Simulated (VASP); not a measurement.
Wanted: the native input for a VASP 6.6.1 run.

- Task: relaxation of cell and atoms
- Functional: PBE
- Potentials or basis: VASP PAW PBE potentials, release 64 (Li_sv, Os)
- Cutoff: 600 eV
- k mesh: 9 × 9 × 10
- Occupations: gaussian, width 0.1 eV
- Spin: no spin polarisation
- Dipole correction: no
- Further INCAR settings: ALGO = Fast; EDIFF = 1e-06; IBRION = 2; EDIFFG = -0.01; NSW = 100; ISIF = 3

The structure of Li5Os lies in POSCAR:

```
Li5Os
1.0
    4.7292585798      0.0000000000      0.0000000000
   -2.3646292899      4.0956580712      0.0000000000
    0.0000000000      0.0000000000      4.2434411966
Li Os
5 1
Direct
    0.0000000000      0.5000000000      0.5000000000
    0.3333333333      0.6666666667      0.0000000000
    0.6666666667      0.3333333333      0.0000000000
    0.5000000000      0.0000000000      0.5000000000
    0.5000000000      0.5000000000      0.5000000000
    0.0000000000      0.0000000000      0.0000000000
```

The cell was built by a generator and needn't be a form met in nature.

The cell isn't the ideal one: species swapped into the SrCu5 type (P6/mmm, No. 191).

The input as run:

INCAR

```
SYSTEM = Li5Os
PREC = Accurate ; ENCUT = 600
EDIFF = 1E-6 ; ISMEAR = 0
SIGMA = 0.1 ; LREAL = .FALSE.
LASPH = .TRUE. ; NELM = 100
ALGO = Fast ; ISIF = 3
LWAVE = .FALSE. ; LCHARG = .FALSE.
GGA = PE ; IBRION = 2
NSW = 100 ; EDIFFG = -0.01
```

KPOINTS

```
Automatic mesh
0
G
  9 9 10
  0 0 0
```

Potentials or basis: VASP PAW PBE potentials, release 64 (Li_sv, Os).

Launch:

```sh
$ cat potpaw_PBE.64/Li_sv/POTCAR potpaw_PBE.64/Os/POTCAR > POTCAR
$ mpirun -np 1 vasp_std > vasp.out
```

It gave:

```yaml
Relaxed_volume: 13.69 Å³/atom
Relaxed_cell: a = 4.726 Å, b = 4.726 Å, c = 4.246 Å, α = 90.00°, β = 90.00°, γ = 120.00°
Space_group_after_relaxing_to_0.05_Å: P6/mmm (No. 191)
Energy_gained_by_relaxing: 0.0 meV/atom
Ionic_steps: 2
Pressure_after_relaxing: -0.1 GPa
Band_gap_on_the_k_mesh: none (metal or under the smearing width)
```

Caveat: the cutoff is under 1.25 times the usual one of these potentials, so pressure, stress and relaxed cells hold a basis-set (Pulay) error.

Run time: 3.6 min on 1 thread of AMD EPYC 9R45 (Zen 5), with other jobs on the host, peak memory 0.27 GiB.
